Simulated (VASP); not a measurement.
The level is r2SCAN meta-GGA with VASP's PBE PAW potentials (set 64) and plane waves.

A VASP calculation is set up with these files.

File KPOINTS:
```
Automatic
0
G
 6 6 6
0 0 0
```

### POSCAR
```
Mg2Ge
1
    0.0000000000     3.1776434150     3.1776434150
    3.1776434150     0.0000000000     3.1776434150
    3.1776434150     3.1776434150     0.0000000000
Mg Ge
2 1
Direct
  0.2500000000   0.2500000000   0.2500000000
  0.7500000000   0.7500000000   0.7500000000
  0.0000000000   0.0000000000   0.0000000000
```

**INCAR**
```
METAGGA  =  R2SCAN
ISMEAR  =  0
LMIXTAU  =  .TRUE.
LMAXMIX  =  4
NSW  =  60
SIGMA  =  0.05   ! width (eV)
ENCUT  =  520   ! plane-wave cut-off (eV)
PREC  =  Accurate
SYSTEM  =  Mg2Ge
LCHARG  =  .FALSE.
LWAVE  =  .FALSE.
LREAL  =  .FALSE.   ! projection in real space or not
NELM  =  100   ! most electronic steps
EDIFFG  =  -0.02   ! ionic stop
IBRION  =  2   ! conjugate gradients
EDIFF  =  1E-6
ALGO  =  Normal   ! blocked Davidson
LASPH  =  .TRUE.
ISIF  =  3
```

POTCAR, in this order: Mg Ge_d (PBE.64 set). Program: vasp_std.

What will the output report for the number of irreducible k-points (NKPTS), largest plane-wave count, number of space-group operations, FFT grid (NGX, NGY, NGZ)?

| Quantity | Result |
|---|---|
| number of irreducible k-points (NKPTS) | 16 |
| largest plane-wave count | 1759 |
| number of space-group operations | 48 |
| FFT grid (NGX, NGY, NGZ) | 36 × 36 × 36 |

The compound is Mg2Ge in the antifluorite structure. This run relaxes it. Symmetry was kept, so distortions that lower it aren't found. The start is the result of an earlier pass.
